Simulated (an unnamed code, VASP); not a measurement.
# Sb in two plane-wave programs

Wanted: the spread between two codes on one cell, functional and k mesh. The cell is taken from a series of runs on this material, whose earlier steps may have relaxed, scaled, displaced or heated it; both programs get it as it stands.

Main program and level: unnamed code; plane waves, with VASP 6.6.1 beside it; PBE.

## Step 1: Set-up

The cell holds 2 atoms: 2 Sb. Its edges and angles: a = 4.123 Å, b = 4.216 Å, c = 27.080 Å, α = 90.0°, β = 90.0°, γ = 119.3°. Vacuum lies along c.

## Step 2: VASP: zone-centre phonons, PBE, pair 1

Second derivatives magnify differences that forces hide, and they need a tight electronic threshold.

Lines of VASP's logs that name or quote its potential files are left out.

INCAR

```
SYSTEM = Sb
PREC = Accurate
ENCUT = 500
EDIFF = 1E-08
NELM = 120
ISMEAR = 0
SIGMA = 0.01
LREAL = .FALSE.
ALGO = Normal
GGA = PE
NBANDS = 11
LORBIT = 11
LWAVE = .FALSE.
LCHARG = .FALSE.
ISIF = 2
IBRION = 8
LASPH = .TRUE.
GGA_COMPAT = .FALSE.
EFERMI = MIDGAP
NELMDL = -8
KPAR = 2
```

POSCAR

```
Sb
1.0
    4.1232575468      0.0000000000      0.0000000000
   -2.0616287734      3.6779711553      0.0000000000
    0.0000000000      0.0000000000     27.0800000000
Sb
2
Direct
    0.3345709954      0.6691419906      0.3990249428
    0.6654290048      0.3308580096      0.3395274944
```

KPOINTS

```
Automatic mesh
0
Gamma
9 9 1
0 0 0
```

Potentials, in the order of the species: Sb (PBE family, release 64).

Launch:

```console
$ mpirun -np 2 vasp_std
```

Numbers of over 12 decimals in the logs are rounded to 6 here.

Log:

```text
[banner, memory and clock lines left out]
running    2 mpi-ranks, on    1 nodes
 distrk:  each k-point on    1 cores,    2 groups
 distr:  one band on    1 cores,    1 groups

 POSCAR found type information on POSCAR Sb
 POSCAR found :  1 types and       2 ions
 LDA part: xc-table for (Slater+PW92), standard interpolation
 POSCAR, INCAR and KPOINTS ok, starting setup
 FFT: planning ... GRIDC
 FFT: planning ... GRID_SOFT
 FFT: planning ... GRID
 WAVECAR not read
 entering main loop
       N       E                     dE             d eps       ncg     rms          rms(c)
DAV:   1     0.519555121817E+02    0.51956E+02   -0.23761E+03   550   0.524E+02
DAV:   2    -0.395770908004E+01   -0.55913E+02   -0.51134E+02   921   0.829E+01
DAV:   3    -0.806166925256E+01   -0.41040E+01   -0.40978E+01   795   0.309E+01
DAV:   4    -0.813034500483E+01   -0.68676E-01   -0.68665E-01   690   0.480E+00
DAV:   5    -0.813233374417E+01   -0.19887E-02   -0.19887E-02   771   0.921E-01
DAV:   6    -0.813236987654E+01   -0.36132E-04   -0.36132E-04   744   0.110E-01
DAV:   7    -0.813237158624E+01   -0.17097E-05   -0.17096E-05   775   0.195E-02
DAV:   8    -0.813237161386E+01   -0.27621E-07   -0.27528E-07   749   0.213E-03    0.286E+00
DAV:   9    -0.810752093035E+01    0.24851E-01   -0.12488E-02   616   0.593E-01    0.178E+00
DAV:  10    -0.809108616522E+01    0.16435E-01   -0.32275E-02   658   0.945E-01    0.101E-01
DAV:  11    -0.809106591586E+01    0.20249E-04   -0.19803E-03   694   0.234E-01    0.400E-02
DAV:  12    -0.809094045723E+01    0.12546E-03   -0.34126E-04   726   0.957E-02    0.218E-02
DAV:  13    -0.809093483100E+01    0.56262E-05   -0.37447E-05   665   0.318E-02    0.103E-02
DAV:  14    -0.809095034102E+01   -0.15510E-04   -0.31348E-05   633   0.209E-02    0.636E-03
[...]
DAV:  19    -0.809115277006E+01   -0.64683E-05   -0.34715E-07   752   0.142E-03    0.264E-04
DAV:  20    -0.809115919218E+01   -0.64221E-05   -0.16963E-07   664   0.103E-03    0.125E-04
DAV:  21    -0.809116135110E+01   -0.21589E-05   -0.62223E-08   604   0.579E-04    0.727E-05
DAV:  22    -0.809116206186E+01   -0.71077E-06   -0.96461E-09   723   0.234E-04    0.308E-05
DAV:  23    -0.809116229775E+01   -0.23589E-06   -0.28245E-09   635   0.135E-04    0.113E-05
DAV:  24    -0.809116236028E+01   -0.62528E-07   -0.11748E-11   750   0.626E-05    0.525E-06
DAV:  25    -0.809116237650E+01   -0.16223E-07    0.74205E-10   542   0.256E-05    0.148E-06
DAV:  26    -0.809116238002E+01   -0.35211E-08    0.84378E-10   421   0.900E-06
   1 F= -.80911624E+01 E0= -.80911624E+01  d E =0.000000E+00
 Linear response reoptimize wavefunctions to high precision
DAV:   1    -0.809116238077E+01   -0.74397E-09    0.84780E-10   513   0.471E-06
DAV:   2    -0.809116238080E+01   -0.29786E-10    0.86034E-10   437   0.108E-06
 Linear response DOF=           3
 Linear response progress:
  Degree of freedom:   1/  3
       N       E                     dE             d eps       ncg     rms          rms(c)
RMM:   1    -0.238326520838E-01   -0.23833E-01    0.22661E-02  1931   0.111E+00
RMM:   2    -0.232887825482E-01    0.54387E-03   -0.17315E-03  1454   0.240E-01    0.471E-02
RMM:   3    -0.232577236557E-01    0.31059E-04   -0.72614E-05  1426   0.538E-02    0.265E-02
RMM:   4    -0.232240455143E-01    0.33678E-04   -0.12532E-05  1555   0.229E-02    0.468E-03
RMM:   5    -0.232188964093E-01    0.51491E-05   -0.10638E-06  1596   0.690E-03    0.162E-03
RMM:   6    -0.232155667691E-01    0.33296E-05   -0.16964E-07  1610   0.216E-03    0.369E-04
RMM:   7    -0.232148285774E-01    0.73819E-06   -0.22552E-08  1689   0.679E-04    0.169E-04
RMM:   8    -0.232143978299E-01    0.43075E-06   -0.55675E-09  1659   0.297E-04    0.229E-05
RMM:   9    -0.232144523004E-01   -0.54471E-07   -0.33535E-09  1723   0.822E-05    0.124E-05
RMM:  10    -0.232144804417E-01   -0.28141E-07   -0.18302E-09  1640   0.392E-05    0.207E-06
RMM:  11    -0.232144786346E-01    0.18071E-08   -0.51743E-10  1773   0.120E-05    0.985E-07
 first order change of Fermi-energy  -0.49404E-03
 force on displaced ion       1 direction 1 :  -5.688   0.001   0.001
 Linear response progress:
  Degree of freedom:   2/  3
       N       E                     dE             d eps       ncg     rms          rms(c)
RMM:   1    -0.242865260282E-01   -0.24287E-01    0.21799E-02  1151   0.111E+00
RMM:   2    -0.235585065663E-01    0.72802E-03   -0.17632E-03   908   0.246E-01    0.477E-02
RMM:   3    -0.235318286262E-01    0.26678E-04   -0.75021E-05   864   0.545E-02    0.268E-02
RMM:   4    -0.234999846677E-01    0.31844E-04   -0.13268E-05   931   0.230E-02    0.479E-03
RMM:   5    -0.234945537812E-01    0.54309E-05   -0.11781E-06   969   0.703E-03    0.165E-03
RMM:   6    -0.234908286314E-01    0.37251E-05   -0.16586E-07   988   0.215E-03    0.469E-04
RMM:   7    -0.234899044666E-01    0.92416E-06   -0.51122E-09  1028   0.684E-04    0.222E-04
RMM:   8    -0.234894068570E-01    0.49761E-06   -0.56238E-09   998   0.336E-04    0.377E-05
RMM:   9    -0.234893662251E-01    0.40632E-07   -0.18097E-09  1039   0.106E-04    0.134E-05
RMM:  10    -0.234894069888E-01   -0.40764E-07   -0.57959E-10  1017   0.512E-05    0.330E-06
RMM:  11    -0.234894113363E-01   -0.43475E-08   -0.20822E-10  1055   0.127E-05    0.174E-06
 first order change of Fermi-energy   0.84529E+00
 force on displaced ion       1 direction 2 :  -0.000  -5.497  -0.186
 Linear response progress:
  Degree of freedom:   3/  3
       N       E                     dE             d eps       ncg     rms          rms(c)
RMM:   1    -0.419563148116E-01   -0.41956E-01    0.28465E-02  1079   0.113E+00
RMM:   2    -0.414071632776E-01    0.54915E-03   -0.16667E-03   927   0.237E-01    0.701E-02
RMM:   3    -0.411334869330E-01    0.27368E-03   -0.17222E-04   995   0.690E-02    0.410E-02
RMM:   4    -0.409129101892E-01    0.22058E-03   -0.15452E-04  1018   0.535E-02    0.121E-02
RMM:   5    -0.409008182566E-01    0.12092E-04   -0.59518E-06  1000   0.139E-02    0.773E-03
RMM:   6    -0.409198246949E-01   -0.19006E-04   -0.19972E-06  1026   0.724E-03    0.288E-03
RMM:   7    -0.409243335150E-01   -0.45088E-05   -0.24054E-07  1019   0.240E-03    0.781E-04
RMM:   8    -0.409323087884E-01   -0.79753E-05   -0.85164E-07  1037   0.287E-03    0.395E-04
RMM:   9    -0.409352166486E-01   -0.29079E-05   -0.66093E-08  1022   0.805E-04    0.340E-04
RMM:  10    -0.409385412792E-01   -0.33246E-05   -0.22063E-07  1035   0.103E-03    0.182E-04
RMM:  11    -0.409387626482E-01   -0.22137E-06   -0.20111E-08  1066   0.283E-04    0.112E-04
RMM:  12    -0.409391368868E-01   -0.37424E-06   -0.10452E-07  1108   0.571E-04    0.556E-05
RMM:  13    -0.409391656349E-01   -0.28748E-07   -0.79932E-09  1081   0.138E-04    0.438E-05
RMM:  14    -0.409392714723E-01   -0.10584E-06   -0.20037E-08  1116   0.215E-04    0.286E-05
RMM:  15    -0.409393114441E-01   -0.39972E-07   -0.54677E-09  1058   0.374E-05    0.129E-05
RMM:  16    -0.409393847133E-01   -0.73269E-07   -0.56892E-09  1079   0.578E-05    0.654E-06
RMM:  17    -0.409394021452E-01   -0.17432E-07   -0.61257E-09  1070   0.166E-05    0.639E-06
RMM:  18    -0.409393764316E-01    0.25714E-07   -0.69240E-10  1058   0.134E-05    0.117E-06
RMM:  19    -0.409393812369E-01   -0.48052E-08   -0.14568E-09   955   0.341E-06    0.969E-07
 first order change of Fermi-energy   0.21269E+01
 force on displaced ion       1 direction 3 :   0.000  -0.188  -8.745
 Linear response finished
```

OUTCAR, selected parts (step 2):

```text
ion  position               nearest neighbor table
   1  0.335  0.669  0.399-   2 2.90   2 2.90   2 2.92
   2  0.665  0.331  0.340-   1 2.90   1 2.90   1 2.92

  LATTYP: Found a base centered orthorhombic cell.
 ALAT       =     4.1232575468
 B/A-ratio  =     1.7840123318
 C/A-ratio  =     6.5676227334

 Subroutine GETGRP returns: Found  4 space group operations
 (whereof  2 operations were pure point group operations)

The static configuration has the point symmetry C_1h.
 The point group associated with its full space group is C_2h.

 Found     25 irreducible k-points:

   k-points           NKPTS =     25   k-points in BZ     NKDIM =     25   number of bands    NBANDS=     11

   dimension x,y,z NGX =    30 NGY =   32 NGZ =  200
   dimension x,y,z NGXF=    60 NGYF=   64 NGZF=  400

   ENCUT  =  500.0 eV  36.75 Ry    6.06 a.u.   7.52  7.69 49.37*2*pi/ulx,y,z

   NELECT =      10.0000    total number of electrons

 k-points in reciprocal lattice and weights: Automatic mesh
   0.00000000  0.00000000  0.00000000       0.012
   0.11111111  0.00000000  0.00000000       0.049
   0.22222222  0.00000000  0.00000000       0.049
   0.33333333  0.00000000  0.00000000       0.049
   0.44444444  0.00000000  0.00000000       0.049
   0.00000000  0.11111111  0.00000000       0.025
   0.11111111  0.11111111  0.00000000       0.049
   0.22222222  0.11111111  0.00000000       0.049
   0.33333333  0.11111111  0.00000000       0.049
[...]
0.00000000  0.44444444  0.00000000       0.025
   0.11111111  0.44444444  0.00000000       0.025

 average (electrostatic) potential at core
       1 -95.4665       2 -95.4665

  Total       -0.1317500     -0.8110912      0.1280320      0.0000000      0.0018910      0.0000000
  in kB       -0.5140009     -3.1643376      0.4994958      0.0000000      0.0073776      0.0000000
  external PRESSURE =      -1.0596142 kB  Pullay stress =       0.0000000 kB

  energy-cutoff  :      500.00
  volume of cell :      410.67
      direct lattice vectors                 reciprocal lattice vectors
     4.123257547  0.000000000  0.000000000     0.242526689  0.135944514  0.000000000
    -2.061628773  3.677971155  0.000000000     0.000000000  0.271889027  0.000000000
     0.000000000  0.000000000 27.080000000     0.000000000  0.000000000  0.036927622

 POSITION                                       TOTAL-FORCE (eV/Angst)
 -----------------------------------------------------------------------------------
      0.00000      2.46108     10.80560         0.000000      0.001088      0.080605
      2.06163      1.21689      9.19440         0.000000     -0.001088     -0.080605
 -----------------------------------------------------------------------------------
    total drift:                               -0.000000      0.000000      0.000003

 Eigenvectors and eigenvalues of the dynamical matrix
 ----------------------------------------------------

   1 f  =    5.928955 THz    37.252720 2PiTHz  197.768636 cm-1    24.520175 meV
             X         Y         Z           dx          dy          dz
      0.000000  2.461085 10.805595     0.000000    0.040461    0.705948
      2.061629  1.216886  9.194405    -0.000000   -0.040461   -0.705948

   2 f  =    4.778699 THz    30.025452 2PiTHz  159.400242 cm-1    19.763102 meV
             X         Y         Z           dx          dy          dz
      0.000000  2.461085 10.805595     0.707107    0.000000   -0.000000
      2.061629  1.216886  9.194405    -0.707107   -0.000000    0.000000

   3 f  =    4.693119 THz    29.487739 2PiTHz  156.545614 cm-1    19.409174 meV
             X         Y         Z           dx          dy          dz
      0.000000  2.461085 10.805595    -0.000000    0.705948   -0.040461
      2.061629  1.216886  9.194405     0.000000   -0.705948    0.040461

   4 f  =    0.000000 THz     0.000001 2PiTHz    0.000003 cm-1     0.000000 meV
             X         Y         Z           dx          dy          dz
      0.000000  2.461085 10.805595    -0.025980    0.193249   -0.679691
      2.061629  1.216886  9.194405    -0.025980    0.193249   -0.679691

   5 f  =    0.000000 THz     0.000000 2PiTHz    0.000001 cm-1     0.000000 meV
             X         Y         Z           dx          dy          dz
      0.000000  2.461085 10.805595     0.469215   -0.503842   -0.161186
      2.061629  1.216886  9.194405     0.469215   -0.503842   -0.161186

   6 f/i=    0.000000 THz     0.000000 2PiTHz    0.000001 cm-1     0.000000 meV
             X         Y         Z           dx          dy          dz
      0.000000  2.461085 10.805595     0.528359    0.456944    0.109722
      2.061629  1.216886  9.194405     0.528359    0.456944    0.109722

 ELASTIC MODULI CONTR FROM IONIC RELAXATION (kBar)
 Direction    XX          YY          ZZ          XY          YZ          ZX
 --------------------------------------------------------------------------------
 XX         -26.2099    -12.4031    -40.2235      0.0000    -20.2621      0.0000
 YY         -12.4031    -25.5298    -41.5457     -0.0000     15.8820     -0.0000
 ZZ         -40.2235    -41.5457    -87.5048     -0.0000     -1.9319     -0.0000
 XY           0.0000     -0.0000     -0.0000     -9.1139      0.0000    -22.1663
 YZ         -20.2621     15.8820     -1.9319      0.0000    -48.6617      0.0000
 ZX           0.0000     -0.0000     -0.0000    -22.1663      0.0000    -53.9116
 --------------------------------------------------------------------------------
```

## Step 3: unnamed code: zone-centre phonons, PBE, pair 1

The unnamed code runs on its PAW soft_1 files.

The same cell, functional and mesh now go to the unnamed code, which takes its cutoff from its data sets.

input.yaml

```yaml
crystal:
  lattice:
    - [4.1232575468, 0.0, 0.0]
    - [-2.0616287734, 3.6779711553, 0.0]
    - [0.0, 0.0, 27.08]
  atoms:
    - { symbol: Sb, position: [0.3345709952, 0.6691419905, 0.3990249428] }
    - { symbol: Sb, position: [0.6654290048, 0.3308580095, 0.3395274944] }
  periodic: [true, true, false]
kpoints:
  mp_grid: { grid: [9, 9, 1] }
hamiltonian:
  xc: pbe
  pseudopotentials: { kind: paw, paw: { folder: soft_1 } }
scf:
  occupations: { method: fixed }
output:
  eigenvalues: true
phonons:
  method: dfpt
```

Launch:

```console
$ dft run input.yaml --threads 4 --pin off --max-ram 16384MiB --backend cpu --events-out ev --progress --plain --runs-dir out
```

Log:

```text
Warning: crystal.symmetry: narrowed to the stabiliser of the run's FFT grids — unitary ops 4 → 2. A phonons.method: dfpt run fills in the rows of the dynamical matrix that it does not solve by its symmetry operations, which is exact only for operations that map its FFT grids onto themselves: filled in by any other, the frequencies could depend on the order in which like atoms are typed, or, by more than the grids' own error, on where the crystal sits among the grids' points. Excluded: 2 operations. The run can therefore solve more perturbations, solve them on more k-points, or both, and cost more. [rest of the remark cut]
Engine: dft, aarch64-unknown-linux-gnu
Pseudopotentials: kind: paw
Pseudopotential: Sb, paw, valence charge 15, recommended cutoff 420 eV (normal), soft_1/Sb.paw
Functional definition: PBE
  parameter kappa = 0.804
  parameter beta = 0.066725
  exchange = pbe_x(kappa = kappa, mu = beta*pi^2/3)
  correlation = pbe_c(beta = beta)
Crystal: 2 atoms, lattice volume = 410.674 Å³
Basis set: ecut = 420 eV, 7941 PW (Γ), exchange–correlation on 60×60×384 points (8 copies of the dense FFT grid, shifted against one another)
Bands: 19, of which v1, the nominal top of the filled ones, is band 15 counted from 1 (14 counted from 0)
Symmetry: 4 space group operations
k-points: 25 of 81 (irreducible under 2 space group operations, time reversal used)
Non-local potential: Sb, projectors of the file, l = 0: 2, l = 1: 2, l = 2: 2, l = 3: 1
PAW form: soft (Blöchl's): semilocal exchange-correlation on the pseudo side does not see the compensation charge
PAW one-centre angular grid: Sb, 590 points (default); XC on 64 Gauss nodes
Initial density: superposition of atomic densities (neutral atoms: chi_scale 0, normalization atom)
Initial wavefunctions: pseudopotential atomic-orbital guess
Functional: x = pbe(κ = 0.804, μ = 0.219515), c = pbe(β = 0.066725)
iter 1 solved again at ethr=7.53e-4 eV; its pass at ethr=3.10e-3 eV (dr2=2.26e-1 eV) is discarded
SCF iter   1: F=—  HF=-12969.004930 eV  |F-HF|=—  |Δ(HF+E_count)|=         —  Δρ=7.49e-3  dr2=2.30e-1  ethr=7.53e-4  ⟨swp⟩=2.0  Hψ=3421  notcnv=0  defer=42
preconditioner: auto → Resta (q_TF=auto, 1.764 Å⁻¹)  ε∞=1.5  [insulator: Δε(μ)=1.361 eV  Ē_g=7.906 eV  n_scr=32 (ndim 8)  ℏωp=5.8 eV  f_vac=0.769  ε∞_Penn≈1.5  vacuum switching on, ρ_ref=4.5e-3 e/Å³]
SCF iter   2: F=—  HF=-12968.981758 eV  |F-HF|=—  |Δ(HF+E_count)|=   2.32e-2  Δρ=3.92e-3  dr2=5.76e-2  ethr=7.53e-4  ⟨swp⟩=2.0  Hψ=567  notcnv=0  defer=46
SCF iter   3: F=—  HF=-12968.979406 eV  |F-HF|=—  |Δ(HF+E_count)|=   2.35e-3  Δρ=4.26e-4  dr2=3.38e-4  ethr=1.92e-4  ⟨swp⟩=4.0  Hψ=949  notcnv=0  defer=50
SCF iter   4: F=—  HF=-12968.979514 eV  |F-HF|=—  |Δ(HF+E_count)|=   1.08e-4  Δρ=1.07e-4  dr2=4.59e-5  ethr=1.13e-6  ⟨swp⟩=3.0  Hψ=1014  notcnv=0  defer=50
SCF iter   5: F=—  HF=-12968.979499 eV  |F-HF|=—  |Δ(HF+E_count)|=   1.48e-5  Δρ=1.86e-5  dr2=3.24e-6  ethr=1.53e-7  ⟨swp⟩=2.4  Hψ=893  notcnv=0  defer=50
SCF iter   6: F=—  HF=-12968.979452 eV  |F-HF|=—  |Δ(HF+E_count)|=   4.75e-5  Δρ=6.90e-6  dr2=2.88e-7  ethr=1.08e-8  ⟨swp⟩=3.1  Hψ=990  notcnv=0  defer=49
SCF iter   7: F=—  HF=-12968.979452 eV  |F-HF|=—  |Δ(HF+E_count)|=   6.65e-8  Δρ=2.00e-6  dr2=1.70e-8  ethr=9.60e-10  ⟨swp⟩=3.5  Hψ=1003  notcnv=0  defer=49
SCF iter   8: F=—  HF=-12968.979452 eV  |F-HF|=—  |Δ(HF+E_count)|=  8.15e-10  Δρ=3.41e-7  dr2=3.66e-10  ethr=5.68e-11  ⟨swp⟩=3.0  Hψ=915  notcnv=0  defer=49
SCF iter   9: F=-12968.979452 eV  HF=-12968.979452 eV  |F-HF|=1.09e-11  |Δ(HF+E_count)|=  6.11e-10  Δρ=9.53e-8  dr2=5.67e-11  ethr=1.00e-12  ⟨swp⟩=21.6  Hψ=4999  notcnv=0
SCF 1 converged in 9 iterations: F = -12968.979452 eV  dr2 = 5.67e-11
  greatest PAW one-centre occupation: 0.996 electrons in one spin orbital (limit 2), on the Sb atom at site 1 (counted from 0), in its partial waves of l = 2
DFPT response loops at Γ: preconditioner auto → none (the input reference at scf.mixing.eps_inf says where Resta's filter doesn't serve); β = 0.50; Broyden in place of MSR1
SCF converged after 9 iterations
Free energy (F): -12968.979452 eV
Harris-Foulkes:  -12968.979452 eV  (|F-HF|=1.09e-11)
Internal energy: -12968.979452 eV  (E = F + TS)
E sigma→0 (E₀):  -12968.979452 eV
Fermi energy:    -4.898171 eV
--- Per-component energies (eV) ---
  E_band       = -758.389970
  E_kinetic    = 323.293102
  E_local      = -33857.592123  (includes V_loc(G=0)·N_el)
  E_nonlocal   = 779.180849
  E_hartree    = 16444.893553
  E_xc         = -196.168726
  E_vxc        = -179.303151  (∫ρ·V_xc dr)
  E_paw        = -9087.008706  (= ΣΔE_a)
  E_vpaw       = -713.755558  (= ΣTr[D̂ρ^β])
  E_aug_tail   = 0.000276  (compensation charges beyond the density's cutoff)
  E_ewald      = 12624.422323
  E_smearing   = -0.000000  (= −TS)
  E_closure    = -0.000000  (closes the sum)
  Σ components = -12968.979452   (vs F -12968.979452, Δ=0.00e0)
--- Band table (eV; the first three rows and the last of 25) ---
  k-point 0: bands = [... 11 lower, -11.0923, -5.3254, -5.1093, -4.8982, -3.5308, -2.2404, -2.1284, -0.5184]
  k-point 1: bands = [... 11 lower, -11.1164, -6.1152, -5.2865, -5.1454, -2.8229, -2.3285, -1.8750, -0.3691]
  k-point 2: bands = [... 11 lower, -11.2916, -7.2606, -5.6223, -5.3128, -3.3053, -1.5572, -1.4667, -0.0556]
  k-point 24: bands = [... 11 lower, -12.0533, -7.5278, -7.4189, -5.6353, -2.5118, -2.3813, -1.3258, 0.7241]
--- Phonons (Γ-DFPT): 6 representative perturbations + reference, on 25 of 81 k-points (Σ response iterations 20) ---
  ASR residual: 1.286e-4 → 0.000e0 eV/Å²; symmetrization residual: 1.959e-5 eV/Å²
  The last average, over the group as it would stand without the narrowing to the FFT grids, took up to 0.000e0 eV/Å² of the zone centre's force constants
  ASR residual per site (eV/Å²): 1.29e-4 1.19e-4
  Γ frequencies (cm⁻¹): 0.00 0.00 0.00 154.71 157.54 194.50
  non-analytic LO–TO correction: not included (Born effective charges unavailable; polar crystals: no LO–TO splitting at Γ)
```

The job ended after 36 s (4 threads of Arm Neoverse V1, shared host; peak memory 1.2 GiB).

The column dr2 measures how far the density is from self-consistency, as an energy; F and HF (Harris–Foulkes) agree once it is small.

## Step 4: Side by side

Known differences besides the potentials themselves: fixed occupations in the unnamed code, narrow Gaussian smearing in VASP; the unnamed code cuts the interaction across the vacuum, VASP repeats the sheet without a dipole correction; the data sets hold 30 valence electrons in the unnamed code (on its PAW soft_1 files) and 10 in VASP; the cutoff is 420 eV in the unnamed code and 500 eV in VASP. Total energies have different zeros and are not compared.

Compared:

| quantity | unnamed code | VASP | difference |
| --- | --- | --- | --- |
| optical mode 1 (cm⁻¹) | 154.7 | 156.5 | -1.17 % |
| optical mode 2 (cm⁻¹) | 157.5 | 159.4 | -1.17 % |
| optical mode 3 (cm⁻¹) | 194.5 | 197.8 | -1.65 % |

Modes are paired by rising frequency, not by their patterns, so a pair may set unlike modes beside each other; they are those without the splitting of longitudinal modes. Where the cell holds vacuum, a pressure given here is an average over it and none of the material.

[end of part 1 of 2]

[Lines on the potential files, build, host, timing and source positions are cut from VASP's logs without a mark.]

[Logs are printed without paths, hosts, clocks, repeated set-up lines and the standing remarks that a program may print on its own settings, such as how far it seeks lower states.]

[Hosts, paths, dates, database ids (printed as entryN), source tags and the programs' standing remarks are cut or masked in the printed files.]

[VASP runs that did not converge can be left out without a line of their own.]
